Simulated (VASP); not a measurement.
All values below come from PBE GGA, VASP's PBE PAW potentials (set 64) (plane waves; VASP).

VASP ran on this input.

**INCAR**
```
ALGO = Normal
EDIFF = 1E-6
ENCUT = 300
GGA = PE
ISIF = 2
ISMEAR = 0
ISPIN = 2
LASPH = .TRUE.
LCHARG = .FALSE.
LMAXMIX = 4
LORBIT = 11
LREAL = .FALSE.
LWAVE = .FALSE.
MAGMOM = 4.0 3*0.0
NELM = 100
PREC = Accurate
SIGMA = 0.1
SYSTEM = Sc3Mn
```

File POSCAR:
```
Sc3Mn
1
    0.0000000000     3.7973590000     3.7973590000
    3.7973590000     0.0000000000     3.7973590000
    3.7973590000     3.7973590000     0.0000000000
Mn Sc
1 3
Direct
  0.0000000000   0.0000000000   0.0000000000
  0.5000000000   0.5000000000   0.5000000000
  0.2500000000   0.2500000000   0.2500000000
  0.7500000000   0.7500000000   0.7500000000
```

File KPOINTS:
```
Automatic mesh
0
Gamma
5 5 5
0 0 0
```

POTCAR, in this order: Mn_pv Sc_sv (PBE.64 set). Program: vasp_std.

Output

File OUTCAR:
```
 ion  position               nearest neighbor table
   1  0.000  0.000  0.000-   4 3.29   4 3.29   4 3.29   3 3.29   4 3.29   3 3.29   3 3.29   3 3.29
  LATTYP: Found a face centered cubic cell.
 ALAT       =     7.5947180000
 Subroutine PRICEL returns:
 Original cell was already a primitive cell.
 Subroutine GETGRP returns: Found 48 space group operations
The static configuration has the point symmetry O_h .
The dynamic configuration has the point symmetry O_h .
The overall configuration has the point symmetry O_h .
 Subroutine INISYM returns: Found 48 space group operations
 Subroutine IBZKPT returns following result:
 Found     10 irreducible k-points:

 Following reciprocal coordinates:
            Coordinates               Weight
  0.000000  0.000000  0.000000      1.000000
  0.200000  0.000000  0.000000      8.000000
  0.400000  0.000000  0.000000      8.000000
  0.200000  0.200000  0.000000      6.000000
  0.400000  0.200000  0.000000     24.000000
 -0.400000  0.200000  0.000000     24.000000
 -0.200000  0.200000  0.000000     12.000000
  0.400000  0.400000  0.000000      6.000000
 -0.400000  0.400000  0.000000     12.000000
 -0.400000  0.400000  0.200000     24.000000
   k-points           NKPTS =     10   k-points in BZ     NKDIM =     10   number of bands    NBANDS=     29
   number of dos      NEDOS =    301   number of ions     NIONS =      4
   total plane-waves  NPLWV =  27000
   dimension x,y,z NGX =    30 NGY =   30 NGZ =   30
   dimension x,y,z NGXF=    60 NGYF=   60 NGZF=   60
   ions per type =               1   3
   PREC   = accura    normal or accurate (medium, high low for compatibility)
   ISTART =      0    job   : 0-new  1-cont  2-samecut
   ICHARG =      2    charge: 1-file 2-atom 10-const
   ISPIN  =      2    spin polarized calculation?
   LNONCOLLINEAR =      F non collinear calculations
   LSORBIT =      F    spin-orbit coupling
   INIWAV =      1    electr: 0-lowe 1-rand  2-diag
   ENCUT  =  300.0 eV  22.05 Ry    4.70 a.u.   7.58  7.58  7.58*2*pi/ulx,y,z
   NELM   =    100;   NELMIN=  2; NELMDL= -5     # of ELM steps
   EDIFF  = 0.1E-05   stopping-criterion for ELM
   LREAL  =      F    real-space projection
   NLSPLINE    = F    spline interpolate recip. space projectors
   LMAXMIX     =    4 max onsite mixed and CHGCAR
   VOSKOWN=      0    Vosko Wilk Nusair interpolation
   EDIFFG = 0.1E-04   stopping-criterion for IOM
   NSW    =      0    number of steps for IOM
   NBLOCK =      1;   KBLOCK =      1    inner block; outer block
   IBRION =     -1    ionic relax: 0-MD 1-quasi-New 2-CG
   NFREE  =      0    steps in history (QN), initial steepest desc. (CG)
   ISIF   =      2    stress and relaxation
   ISYM   =      2    0-nonsym 1-usesym 2-fastsym
   TEIN   =    0.0    initial temperature
   TEBEG  =    0.0;   TEEND  =   0.0 temperature during run
   SMASS  =  -3.00    Nose mass-parameter (am)
   PSTRESS=    0.0 pullay stress
   NELECT =      46.0000    total number of electrons
   EFERMI =   0.00;   METHOD = LEGACY
   ISMEAR =     0;   SIGMA  =   0.10  broadening in eV -4-tet -1-fermi 0-gaus
   IALGO  =     38    algorithm
   LDIAG  =      T    sub-space diagonalisation (order eigenvalues)
   IMIX   =      4    mixing-type and parameters
     AMIX     =   0.40;   BMIX     =  1.00
     AMIX_MAG =   1.60;   BMIX_MAG =  1.00
     AMIN     =   0.10
   GGA     = PE    functional components
   VOSKOWN =     0    Vosko Wilk Nusair interpolation
   LHFCALC =     F    Hartree Fock is set to
   LHFONE  =     F    Hartree Fock one center treatment
   AEXX    =    0.0000 exact exchange contribution
   IVDW    =     0    specifies the selected vdW correction
   LEPSILON=     F    determine dielectric tensor
   LRPA    =     F    only Hartree local field effects (RPA)
  energy-cutoff  :      300.00
...
```

**OSZICAR**
```
       N       E                     dE             d eps       ncg     rms          rms(c)
DAV:   1     0.582700297934E+03    0.58270E+03   -0.18778E+04  1352   0.112E+03
DAV:   2     0.157035447560E+02   -0.56700E+03   -0.55960E+03  1480   0.626E+02
DAV:   3    -0.274526340931E+02   -0.43156E+02   -0.40434E+02  2048   0.169E+02
DAV:   4    -0.298906610894E+02   -0.24380E+01   -0.23611E+01  1936   0.358E+01
DAV:   5    -0.299542354176E+02   -0.63574E-01   -0.62436E-01  1771   0.576E+00    0.133E+01
DAV:   6    -0.321332683214E+02   -0.21790E+01   -0.42332E+01  1476   0.411E+01    0.383E+01
DAV:   7    -0.264354852322E+02    0.56978E+01   -0.50509E+01  1557   0.312E+01    0.107E+01
DAV:   8    -0.260452459952E+02    0.39024E+00   -0.36557E+00  1633   0.127E+01    0.666E+00
DAV:   9    -0.261923708905E+02   -0.14712E+00   -0.39077E-01  1672   0.414E+00    0.454E+00
DAV:  10    -0.262509625460E+02   -0.58592E-01   -0.62601E-01  1584   0.451E+00    0.184E+00
DAV:  11    -0.262622229473E+02   -0.11260E-01   -0.88885E-02  1641   0.204E+00    0.835E-01
DAV:  12    -0.262546820047E+02    0.75409E-02   -0.38207E-02  1612   0.993E-01    0.364E-01
DAV:  13    -0.262549327869E+02   -0.25078E-03   -0.34183E-03  1819   0.382E-01    0.123E-01
DAV:  14    -0.262551792093E+02   -0.24642E-03   -0.91255E-04  1712   0.161E-01    0.759E-02
DAV:  15    -0.262551569867E+02    0.22223E-04   -0.19292E-04  1579   0.822E-02    0.308E-02
DAV:  16    -0.262551616488E+02   -0.46621E-05   -0.65554E-05  1624   0.402E-02    0.116E-02
DAV:  17    -0.262551611974E+02    0.45136E-06   -0.13289E-05  1462   0.248E-02    0.753E-03
DAV:  18    -0.262551614634E+02   -0.26598E-06   -0.87757E-07   865   0.995E-03
   1 F= -.26255161E+02 E0= -.26231683E+02  d E =-.469572E-01  mag=     1.8839
```

### OUTCAR
```
------------------------ aborting loop because EDIFF is reached ----------------------------------------
  FORCE on cell =-STRESS in cart. coord.  units (eV):
  Direction    XX          YY          ZZ          XY          YZ          ZX
  --------------------------------------------------------------------------------------
  Total       -6.4544008     -6.4544008     -6.4544008      0.0000000      0.0000000      0.0000000
  in kB      -94.4259904    -94.4259904    -94.4259904      0.0000000      0.0000000      0.0000000
  external PRESSURE =     -94.4259904 kB  Pullay stress =       0.0000000 kB
  volume of cell :      109.52
      direct lattice vectors                 reciprocal lattice vectors
     0.000000000  3.797359000  3.797359000    -0.131670458  0.131670458  0.131670458
     3.797359000  0.000000000  3.797359000     0.131670458 -0.131670458  0.131670458
     3.797359000  3.797359000  0.000000000     0.131670458  0.131670458 -0.131670458
 POSITION                                       TOTAL-FORCE (eV/Angst)
 -----------------------------------------------------------------------------------
      0.00000      0.00000      0.00000         0.000000      0.000000      0.000000
      3.79736      3.79736      3.79736         0.000000      0.000000      0.000000
      1.89868      1.89868      1.89868        -0.000000     -0.000000     -0.000000
      5.69604      5.69604      5.69604         0.000000      0.000000     -0.000000
 -----------------------------------------------------------------------------------
    total drift:                                0.000000     -0.000000      0.000000
  FREE ENERGIE OF THE ION-ELECTRON SYSTEM (eV)
  ---------------------------------------------------
  free  energy   TOTEN  =       -26.2551614634 eV

  energy  without entropy=      -26.2082042297  energy(sigma->0) =      -26.23168285

 total charge

# of ion       s       p       d       tot
------------------------------------------
    1        0.291   6.156   4.810  11.256
    2        2.245   6.083   0.933   9.261
    3        2.226   6.086   0.889   9.201
    4        2.226   6.086   0.889   9.201
--------------------------------------------------
tot          6.988  24.410   7.521  38.919

 magnetization (x)

# of ion       s       p       d       tot
------------------------------------------
    1        0.054   0.036   3.846   3.936
    2       -0.021  -0.057  -0.443  -0.522
    3       -0.019  -0.041  -0.332  -0.391
    4       -0.019  -0.041  -0.332  -0.391
--------------------------------------------------
tot         -0.004  -0.103   2.739   2.632
```
(Selected blocks of OUTCAR.)

**OUTCAR**
```
 val. band max:        3.0321238255   @ k =   0.4000   0.4000   0.0000

 cond. band min:       3.0687085169   @ k =  -0.2000   0.2000   0.0000


 Fermi energy:         3.0504299278

 spin component 1

 k-point     1 :       0.0000    0.0000    0.0000
  band No.  band energies     occupation
      1     -47.1609      1.00000
      2     -47.1608      1.00000
      3     -47.1608      1.00000
      4     -46.7925      1.00000
      5     -46.7810      1.00000
      6     -46.6454      1.00000
      7     -25.4050      1.00000
      8     -25.4050      1.00000
      9     -25.4050      1.00000
     10     -25.4031      1.00000
     11     -25.4031      1.00000
     12     -25.4031      1.00000
     13     -25.2375      1.00000
     14     -25.2375      1.00000
     15     -25.2375      1.00000
     16      -1.9422      1.00000
     17       0.3710      1.00000
     18       0.3710      1.00000
     19       0.3710      1.00000
     20       0.4287      1.00000
     21       0.4287      1.00000
     22       2.8426      0.99836
     23       2.8426      0.99836
     24       2.8426      0.99835
     25       3.3278      0.00004
     26       3.3278      0.00004
     27       3.9281      0.00000
     28       3.9281      0.00000
     29       3.9281      0.00000

 k-point     2 :       0.2000    0.0000    0.0000
  band No.  band energies     occupation
      1     -47.1612      1.00000
      2     -47.1610      1.00000
      3     -47.1609      1.00000
      4     -46.7907      1.00000
      5     -46.7817      1.00000
      6     -46.6464      1.00000
      7     -25.4224      1.00000
      8     -25.4174      1.00000
      9     -25.4174      1.00000
     10     -25.3936      1.00000
     11     -25.3936      1.00000
     12     -25.3817      1.00000
     13     -25.2429      1.00000
     14     -25.2349      1.00000
     15     -25.2349      1.00000
     16      -1.5995      1.00000
     17       0.3525      1.00000
...
```

At this cut-off the stress carries a Pulay error, which pulls relaxed volumes low.  The moments were started parallel, and other spin orders were not tried in this run.

The structure was generated: Sc3Mn was put into an ordered model structure, which need not be its known phase. The cell was not relaxed at this level. The run is one of a series of settings (KPOINTS 5×5×5 Γ-centred mesh against the base run), some of them coarse on purpose.
